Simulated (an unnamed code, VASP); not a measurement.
# TaC (TaC strained to the junction's net) in two plane-wave programs

Aim: how closely do two programs agree when they are given the same cell, functional and k mesh? The cell is generated by rule, not measured, and may not be a known phase. The structure shown is the end of the unnamed-code relaxation below.

Method: plane waves, with VASP 6.6.1 beside it; PBE with D3(BJ), in the unnamed code.

**1. The structure**

It takes space group R-3m (No. 166, trigonal). The conventional cell has a = 3.170 Å, b = 3.170 Å, c = 7.651 Å, α = 90.00°, β = 90.00°, γ = 120.00°. Nearest to Ta lie 6 C at 2.23 Å. Nearest to C lie 6 Ta at 2.23 Å. Farther neighbours are not listed.

As a file:

```cif
data_structure
_symmetry_space_group_name_H-M 'P 1'
_symmetry_Int_Tables_number 1
_cell_length_a 3.1700
_cell_length_b 3.1700
_cell_length_c 7.6514
_cell_angle_alpha 90.000
_cell_angle_beta 90.000
_cell_angle_gamma 120.000
_cell_volume 66.59
loop_
_atom_site_label
_atom_site_type_symbol
_atom_site_fract_x
_atom_site_fract_y
_atom_site_fract_z
_atom_site_occupancy
Ta1 Ta 0.00000 0.00000 0.00000 1
Ta2 Ta 0.66667 0.33333 0.33333 1
Ta3 Ta 0.33333 0.66667 0.66667 1
C4 C 0.33333 0.66667 0.16667 1
C5 C 0.00000 0.00000 0.50000 1
C6 C 0.66667 0.33333 0.83333 1
```

**2. The unnamed code: relaxation, PBE with D3(BJ)**

The unnamed code runs on its default PAW (the set named soft_2) files.

This run makes the geometry at which the two programs are then compared.

input.yaml reads:

```yaml
crystal:
  lattice:
    - [3.17, 0.0, 0.0]
    - [-1.585, 2.74530053, 0.0]
    - [0.0, 0.0, 7.7558812112]
  atoms:
    - { symbol: Ta, position: [0.0, 0.0, 0.0] }
    - { symbol: C, position: [0.3333333333, 0.6666666667, 0.1666666667] }
    - { symbol: Ta, position: [0.6666666667, 0.3333333333, 0.3333333333] }
    - { symbol: C, position: [0.0, 0.0, 0.5] }
    - { symbol: Ta, position: [0.3333333333, 0.6666666667, 0.6666666667] }
    - { symbol: C, position: [0.6666666667, 0.3333333333, 0.8333333333] }
kpoints:
  mp_grid: { grid: [12, 12, 4] }
scf:
  occupations: { method: fermi_dirac, width: 0.1 }
  max_iter: 150
hamiltonian:
  xc: pbe
  dispersion: d3bj
relax:
  f_tol: 0.01
  max_steps: 40
  cell: { fix: [a, b, angles] }
```

Run with:

```console
$ dft run input.yaml --threads 4 --pin off --max-ram 10240MiB --backend cpu --events-out ev --progress --plain --runs-dir out
```

Numbers of over 12 decimals in the logs are rounded to 6 here.

What it wrote:

```text
Engine: dft, aarch64-unknown-linux-gnu
Pseudopotentials: kind: paw
Pseudopotential: Ta, paw, valence charge 13, recommended cutoff 420 eV (normal), Ta.paw
Pseudopotential: C, paw, valence charge 4, recommended cutoff 420 eV (normal), C.paw
Functional definition: PBE
  parameter kappa = 0.804
  parameter beta = 0.066725
  exchange = pbe_x(kappa = kappa, mu = beta*pi^2/3)
  correlation = pbe_c(beta = beta)
Crystal: 6 atoms, lattice volume = 67.496 Å³
Basis set: ecut = 420 eV, 1333 PW (Γ), exchange–correlation on 48×48×108 points (8 copies of the dense FFT grid, shifted against one another)
Bands: 32, of which v1, the nominal top of the filled ones, is band 26 counted from 1 (25 counted from 0)
Symmetry: 36 space group operations
Space group: R-3m (ITA 166), of the structure as read, at distance tolerance 4.1e-5 Å
k-points: 69 of 576
Non-local potential: Ta, projectors of the file, l = 0: 3, l = 1: 2, l = 2: 2, l = 3: 1
Non-local potential: C, projectors of the file, l = 0: 2, l = 1: 2, l = 2: 1
PAW form: soft (Blöchl's): semilocal exchange-correlation on the pseudo side does not see the compensation charge
PAW one-centre angular grid: Ta, 590 points (default); XC on 64 Gauss nodes
PAW one-centre angular grid: C, 110 points (default); XC on 64 Gauss nodes
Initial density: superposition of atomic densities (neutral atoms: chi_scale 0, normalization atom), corrected by the library's trained network
Initial wavefunctions: pseudopotential atomic-orbital guess
Functional: x = pbe(κ = 0.804, μ = 0.219515), c = pbe(β = 0.066725)
SCF iter   1: F=—  HF=-30555.902474 eV  |F-HF|=—  |Δ(HF+E_count)|=         —  Δρ=2.00e-3  dr2=2.26e-3  ethr=1.77e-3  ⟨swp⟩=5.3  Hψ=9025  notcnv=0
preconditioner: auto → Kerker (q_TF=auto, 2.604 Å⁻¹)  [metal: Δε(μ)=0.029 eV  Ē_g=8.298 eV  σ=0.100 eV  W_gap=0.07  n_scr=24 (ndim 8)  ℏωp=23.5 eV  f_vac=0.000  D(μ)=1.71/eV (n_scr^D=4)]
SCF iter   2: F=—  HF=-30555.902045 eV  |F-HF|=—  |Δ(HF+E_count)|=   4.29e-4  Δρ=1.01e-3  dr2=3.54e-4  ethr=4.44e-6  ⟨swp⟩=2.0  Hψ=4404  notcnv=0
SCF iter   3: F=—  HF=-30555.902277 eV  |F-HF|=—  |Δ(HF+E_count)|=   2.31e-4  Δρ=3.24e-4  dr2=3.22e-5  ethr=6.93e-7  ⟨swp⟩=2.0  Hψ=3087  notcnv=0
SCF iter   4: F=—  HF=-30555.902344 eV  |F-HF|=—  |Δ(HF+E_count)|=   6.73e-5  Δρ=5.59e-5  dr2=2.05e-6  ethr=6.31e-8  ⟨swp⟩=2.0  Hψ=2904  notcnv=0
iter 5 did not close the SCF: its close was put off for the readings that it lacked (scf_convergence_deferred on its scf_iter line)
SCF iter   5: F=-30555.902344 eV  HF=-30555.902344 eV  |F-HF|=2.61e-8  |Δ(HF+E_count)|=   1.40e-7  Δρ=1.54e-5  dr2=9.30e-8  ethr=4.02e-9  ⟨swp⟩=2.0  Hψ=3109  notcnv=0
SCF iter   6: F=-30555.902344 eV  HF=-30555.902344 eV  |F-HF|=3.13e-9  |Δ(HF+E_count)|=   6.79e-9  Δρ=3.74e-6  dr2=5.96e-9  ethr=1.82e-10  ⟨swp⟩=2.4  Hψ=6890  notcnv=0
SCF 1 converged in 6 iterations: F = -30555.902344 eV  dr2 = 5.96e-9
  greatest PAW one-centre occupation: 0.999 electrons in one spin orbital (limit 2), on the Ta atom at site 4 (counted from 0), in its partial waves of l = 0
relax step   1: F+E_penalty+E_count = -30555.90234397 eV  Δ(F+E_penalty+E_count) = +0.000e0 eV  max|allowed force component| = 1.534e-26 eV/Å  Δτ_max = 0.0000 Å  P = -7.911 GPa  Ω = 67.496 Å³  fix = [a, b, alpha, beta, gamma]  reactions: a -8.023, b -8.023 GPa  (6 SCF iters, dr2 threshold 1.00e-7 eV, accepted)
[...]
relax step   2: F+E_penalty+E_count = -30555.89718471 eV  Δ(F+E_penalty+E_count) = +5.159e-3 eV  max|allowed force component| = 6.887e-27 eV/Å  Δτ_max = 0.0000 Å  P = +1.799 GPa  Ω = 65.535 Å³  energy of the carried Pulay correction = +3.672e-3 eV  fix = [a, b, alpha, beta, gamma]  (5 SCF iters, dr2 threshold 6.00e-7 eV, rejected (line search))
[...]
relax step   3: F+E_penalty+E_count = -30555.92597084 eV  Δ(F+E_penalty+E_count) = -2.363e-2 eV  max|allowed force component| = 1.251e-27 eV/Å  Δτ_max = 0.0000 Å  P = -3.760 GPa  Ω = 66.619 Å³  energy of the carried Pulay correction = +1.630e-3 eV  fix = [a, b, alpha, beta, gamma]  reactions: a -5.506, b -5.506 GPa  (7 SCF iters, accepted)
[...]
relax step   4: F+E_penalty+E_count = -30555.92605536 eV  Δ(F+E_penalty+E_count) = -8.452e-5 eV  max|allowed force component| = 1.608e-26 eV/Å  Δτ_max = 0.0000 Å  P = -3.605 GPa  Ω = 66.587 Å³  energy of the carried Pulay correction = +1.689e-3 eV  fix = [a, b, alpha, beta, gamma]  reactions: a -5.412, b -5.412 GPa  (3 SCF iters, dr2 threshold 1.78e-7 eV, accepted)
[...]
relax step   5: F+E_penalty+E_count = -30555.92460316 eV  Δ(F+E_penalty+E_count) = +1.452e-3 eV  max|allowed force component| = 4.695e-28 eV/Å  Δτ_max = 0.0000 Å  P = -3.633 GPa  Ω = 66.587 Å³  fix = [a, b, alpha, beta, gamma]  reactions: a -5.426, b -5.426 GPa  stress off target by 4.78e-2 GPa on what of the cell is left free  SCF on the basis re-selected at this cell (its energy is not comparable with the rows above)  (5 SCF iters)
basis re-selected at this cell: Δ(F+E_penalty+E_count) = +1.452e-3 eV, ΔP = -0.028 GPa vs the last step (what re-selecting the basis moved, of the pressure what is left beyond the Pulay correction that the steps carried, after the strain that the cell walked since its last selection, with what the two solves' SCF thresholds leave and, on support functions, any second-order correction that the steps lacked; it is no m [...]
SCF converged after 5 iterations
Free energy (F): -30555.924603 eV
Harris-Foulkes:  -30555.924603 eV  (|F-HF|=7.28e-12)
Internal energy: -30555.867770 eV  (E = F + TS)
E sigma→0 (E₀):  -30555.896187 eV
Entropy (-TS):   -0.056833 eV (-9.472 meV/atom)
Fermi energy:    19.938436 eV
--- Per-component energies (eV) ---
  E_band       = -196.830386
  E_kinetic    = 1370.807254
  E_local      = -1665.095348  (includes V_loc(G=0)·N_el)
  E_nonlocal   = 122.881030
  E_hartree    = 565.899512
  E_xc         = -804.375306
  E_vxc        = -797.329201  (∫ρ·V_xc dr)
  E_paw        = -25487.766470  (= ΣΔE_a)
  E_vpaw       = -359.893626  (= ΣTr[D̂ρ^β])
  E_aug_tail   = 0.000492  (compensation charges beyond the density's cutoff)
  E_ewald      = -4655.470584
  E_disp       = -2.748349  (pairwise vdW)
  E_smearing   = -0.056833  (= −TS)
  E_closure    = 0.000000  (closes the sum)
  Σ components = -30555.924603   (vs F -30555.924603, Δ=0.00e0)
--- Forces (eV/Å), atoms counted from 1 ---
  atom   1  Ta    -0.00000000     0.00000000     0.00000000
  atom   2  C      0.00000000     0.00000000     0.00000000
  atom   3  Ta     0.00000000     0.00000000     0.00000000
  atom   4  C      0.00000000     0.00000000     0.00000000
  atom   5  Ta     0.00000000     0.00000000     0.00000000
  atom   6  C      0.00000000     0.00000000    -0.00000000
  max |Σ_I F_I| component: 9.26e-28 eV/Å
--- Stress (GPa, compression-positive) ---
       -5.425562      -0.000000      -0.000000
        0.000000      -5.425562       0.000000
       -0.000000      -0.000000      -0.047825
  P = ⅓ Tr σ = -3.6330 GPa (-36.330 kbar)
--- Relaxed structure (4 steps of the walk, 3 accepted, 1 SCFs on fresh bases) ---
  F+E_penalty+E_count = -30555.92460316 eV   max|allowed force component| = 4.695e-28 eV/Å   (the final SCF, on the basis selected at the relaxed cell)
  cell:  # Å, volume = 66.5870 Å³
    - [3.170000, 0, 0]
    - [-1.585000, 2.745301, 0]
    - [0, 0, 7.651384]
  atoms:
    - { symbol: Ta, position: [0, 0, 0] }
    - { symbol: C, position: [0.333333, 0.666667, 0.166667] }
    - { symbol: Ta, position: [0.666667, 0.333333, 0.333333] }
    - { symbol: C, position: [0, 0, 0.500000] }
    - { symbol: Ta, position: [0.333333, 0.666667, 0.666667] }
    - { symbol: C, position: [0.666667, 0.333333, 0.833333] }
```

Run time: 11 s. Hardware: 4 threads of Arm Neoverse V1, shared host; peak memory 0.44 GiB.

**3. VASP: single point, PBE with D3(BJ)**

The same cell, functional, mesh and smearing now go to VASP, with its own data sets.

Lines of VASP's logs that name or quote its potential files are left out.

INCAR reads:

```
SYSTEM = TaC
PREC = Accurate
ENCUT = 600
EDIFF = 1E-06
NELM = 120
ISMEAR = -1
SIGMA = 0.1
LREAL = .FALSE.
ALGO = Normal
GGA = PE
IVDW = 12
NBANDS = 28
LASPH = .TRUE.
LORBIT = 11
LWAVE = .FALSE.
LCHARG = .FALSE.
ISIF = 2
GGA_COMPAT = .FALSE.
KPAR = 2
```

POSCAR reads:

```
TaC
1.0
    3.1700000000      0.0000000000      0.0000000000
   -1.5850000000      2.7453005300      0.0000000000
    0.0000000000      0.0000000000      7.6513842751
Ta C
3 3
Direct
    0.0000000000      0.0000000000      0.0000000000
    0.6666666667      0.3333333333      0.3333333333
    0.3333333333      0.6666666667      0.6666666667
    0.3333333333      0.6666666667      0.1666666667
    0.0000000000      0.0000000000      0.5000000000
    0.6666666667      0.3333333333      0.8333333333
```

KPOINTS reads:

```
Automatic mesh
0
Gamma
12 12 4
0 0 0
```

Potentials, in the order of the species: Ta_pv and C (PBE family, release 64).

Run with:

```console
$ mpirun -np 2 vasp_std
```

What it wrote:

```text
[banner, memory and clock lines left out]
running    2 mpi-ranks, on    1 nodes
 distrk:  each k-point on    1 cores,    2 groups
 distr:  one band on    1 cores,    1 groups

 POSCAR found type information on POSCAR TaC
 POSCAR found :  2 types and       6 ions
 LDA part: xc-table for (Slater+PW92), standard interpolation
 POSCAR, INCAR and KPOINTS ok, starting setup
 FFT: planning ... GRIDC
 FFT: planning ... GRID_SOFT
 FFT: planning ... GRID
 WAVECAR not read
 entering main loop
       N       E                     dE             d eps       ncg     rms          rms(c)
DAV:   1     0.410795174676E+03    0.41080E+03   -0.26634E+04  3864   0.184E+03
DAV:   2    -0.535049586442E+02   -0.46430E+03   -0.45350E+03  4400   0.491E+02
DAV:   3    -0.765805798452E+02   -0.23076E+02   -0.22684E+02  4892   0.960E+01
DAV:   4    -0.770586630168E+02   -0.47808E+00   -0.46824E+00  4936   0.126E+01
DAV:   5    -0.770680362908E+02   -0.93733E-02   -0.93245E-02  4976   0.145E+00    0.423E+01
DAV:   6    -0.667983050722E+02    0.10270E+02   -0.59473E+01  4584   0.377E+01    0.170E+01
DAV:   7    -0.666711777296E+02    0.12713E+00   -0.17972E+00  4660   0.742E+00    0.795E+00
DAV:   8    -0.666309295984E+02    0.40248E-01   -0.13044E-01  4508   0.222E+00    0.606E-01
DAV:   9    -0.666275576303E+02    0.33720E-02   -0.40411E-02  5316   0.825E-01    0.236E-01
DAV:  10    -0.666269533944E+02    0.60424E-03   -0.85845E-03  4864   0.553E-01    0.836E-02
DAV:  11    -0.666268602956E+02    0.93099E-04   -0.30190E-04  4972   0.115E-01    0.320E-02
DAV:  12    -0.666268405576E+02    0.19738E-04   -0.16119E-04  4956   0.690E-02    0.120E-02
DAV:  13    -0.666268394815E+02    0.10761E-05   -0.54964E-06  4208   0.150E-02    0.280E-03
DAV:  14    -0.666268394054E+02    0.76102E-07   -0.20296E-07  2672   0.372E-03
   1 F= -.69374338E+02 E0= -.69345930E+02  d E =-.568155E-01
```

OUTCAR, selected parts (step 3):

```text
ion  position               nearest neighbor table
   1  0.000  0.000  0.000-   4 2.23   6 2.23   6 2.23   4 2.23   6 2.23   4 2.23   2 3.14   3 3.14
                             3 3.14   2 3.14   2 3.14   3 3.14
   2  0.667  0.333  0.333-   4 2.23   4 2.23   5 2.23   4 2.23   5 2.23   5 2.23   1 3.14   1 3.14
                             1 3.14   3 3.14   3 3.14   3 3.14
   3  0.333  0.667  0.667-   6 2.23   6 2.23   5 2.23   6 2.23   5 2.23   5 2.23   1 3.14   1 3.14
                             1 3.14   2 3.14   2 3.14   2 3.14
   4  0.333  0.667  0.167-   2 2.23   2 2.23   1 2.23   2 2.23   1 2.23   1 2.23
   5  0.000  0.000  0.500-   2 2.23   3 2.23   2 2.23   3 2.23   2 2.23   3 2.23
   6  0.667  0.333  0.833-   3 2.23   3 2.23   1 2.23   3 2.23   1 2.23   1 2.23

  LATTYP: Found a hexagonal cell.
 ALAT       =     3.1700000000
 C/A-ratio  =     2.4136858912

 Subroutine GETGRP returns: Found 12 space group operations
 (whereof 12 operations were pure point group operations)

The static configuration has the point symmetry D_3d.

 Found     69 irreducible k-points:

   k-points           NKPTS =     69   k-points in BZ     NKDIM =     69   number of bands    NBANDS=     28

   dimension x,y,z NGX =    28 NGY =   28 NGZ =   64
   dimension x,y,z NGXF=    56 NGYF=   56 NGZF=  128

   ENCUT  =  600.0 eV  44.10 Ry    6.64 a.u.   6.33  6.33 15.28*2*pi/ulx,y,z

   NELECT =      45.0000    total number of electrons

 k-points in reciprocal lattice and weights: Automatic mesh
   0.00000000  0.00000000  0.00000000       0.002
   0.08333333  0.00000000  0.00000000       0.010
   0.16666667  0.00000000  0.00000000       0.010
   0.25000000  0.00000000  0.00000000       0.010
   0.33333333 -0.00000000  0.00000000       0.010
   0.41666667  0.00000000  0.00000000       0.010
   0.50000000  0.00000000  0.00000000       0.005
   0.08333333  0.08333333  0.00000000       0.010
   0.16666667  0.08333333  0.00000000       0.021
[...]
0.33333333  0.25000000  0.50000000       0.021
   0.33333333  0.33333333  0.50000000       0.003

 average (electrostatic) potential at core
       1 -35.3134       2 -35.3134       3 -35.3134       4 -46.7378       5 -46.7378
       6 -46.7378

 E-fermi :   8.3575

 k-point     1 :       0.0000    0.0000    0.0000
  band No.  band energies     occupation
    ...
     20       6.9544      2.00000
     21       7.1739      1.99999
     22       7.8411      1.98863
     23       7.8411      1.98863
     24       7.9542      1.96516
     25       9.0090      0.00296
     26       9.0090      0.00296
     27       9.7725      0.00000
     28       9.7727      0.00000

 k-point     2 :       0.0833    0.0000    0.0000
  band No.  band energies     occupation
    ...
     20       6.4965      2.00000
     21       6.5856      2.00000
     22       7.3078      1.99994
     23       7.8844      1.98252
     24       8.4233      0.68238
     25       8.7397      0.04280
     26       9.3190      0.00013
     27       9.7366      0.00000
     28       9.7471      0.00000

 k-point     3 :       0.1667    0.0000    0.0000
  band No.  band energies     occupation
    ...
     20       5.4126      2.00000
     21       5.6462      2.00000
     22       7.4698      1.99972
     23       7.7583      1.99501
     24       8.3615      0.97985
     25       9.1186      0.00099
     26       9.1693      0.00060
     27      10.3461      0.00000
     28      11.0559      0.00000

 Edisp (eV)   -2.74750

  Total      -1.99720    -1.99720     0.23208     0.00000    -0.00000     0.00000
  in kB     -48.05554   -48.05554     5.58420     0.00000    -0.00000     0.00000
  external pressure =      -30.18 kB  Pullay stress =        0.00 kB

  energy-cutoff  :      600.00
  volume of cell :       66.59
      direct lattice vectors                 reciprocal lattice vectors
     3.170000000  0.000000000  0.000000000     0.315457413  0.182129422  0.000000000
    -1.585000000  2.745300530  0.000000000     0.000000000  0.364258845  0.000000000
     0.000000000  0.000000000  7.651384275     0.000000000  0.000000000  0.130695305

 POSITION                                       TOTAL-FORCE (eV/Angst)
 -----------------------------------------------------------------------------------
      0.00000      0.00000      0.00000        -0.000000      0.000000      0.000000
      1.58500      0.91510      2.55046        -0.000000     -0.000000     -0.000000
     -0.00000      1.83020      5.10092        -0.000000      0.000000      0.000000
     -0.00000      1.83020      1.27523        -0.000000      0.000000      0.000000
      0.00000      0.00000      3.82569         0.000000      0.000000      0.000000
      1.58500      0.91510      6.37615         0.000000      0.000000      0.000000
 -----------------------------------------------------------------------------------
    total drift:                               -0.000000      0.000000      0.000000

  FREE ENERGIE OF THE ION-ELECTRON SYSTEM (eV)
  ---------------------------------------------------
  free  energy   TOTEN  =       -69.3743378059 eV

  energy  without entropy=      -69.3175223544  energy(sigma->0) =      -69.34593008

 total charge
# of ion       s       p       d       tot
------------------------------------------
    1        0.301   6.271   2.381   8.953
    2        0.301   6.271   2.381   8.953
    3        0.301   6.271   2.381   8.953
    4        0.863   1.583   0.000   2.446
    5        0.863   1.583   0.000   2.446
    6        0.863   1.583   0.000   2.446
--------------------------------------------------
tot          3.493  23.562   7.144  34.199

[... 3 further parts left out ...]
```

The run ends at a pressure of -3.02 GPa.

**4. Differences**

Known differences besides the potentials themselves: the data sets hold 51 valence electrons in the unnamed code (on its default PAW (the set named soft_2) files) and 45 in VASP; the cutoff is 420 eV in the unnamed code and 600 eV in VASP; the unnamed code's pressure holds a Pulay correction, VASP's none. Total energies have different zeros and are not compared.

Both answers:

| quantity | unnamed code | VASP | difference |
| --- | --- | --- | --- |
| pressure (GPa) | -3.63 | -3.02 | -0.62 |

**5. Results**

```json
{
  "difference in pressure (single point, PBE with D3(BJ))": "-0.62 GPa"
}
```

The difference in pressure is -0.62 GPa (single point, PBE with D3(BJ)), within the 1 GPa picked in this series as the mark of a large difference. The data sets hold unlike numbers of valence electrons (51 in the unnamed code and 45 in VASP), so part of the differences may come from the potentials. Such differences can come from data sets, numerical settings and the points named under the comparisons, not from the functional's error against experiment.

[Lines on the potential files, build, host, timing and source positions are cut from VASP's logs without a mark.]

[Logs are printed without paths, hosts, clocks, repeated set-up lines and the standing remarks that a program may print on its own settings, such as how far it seeks lower states.]

[Hosts, paths, dates, database ids (printed as entryN), source tags and the programs' standing remarks are cut or masked in the printed files.]

[VASP runs that did not converge can be left out without a line of their own.]
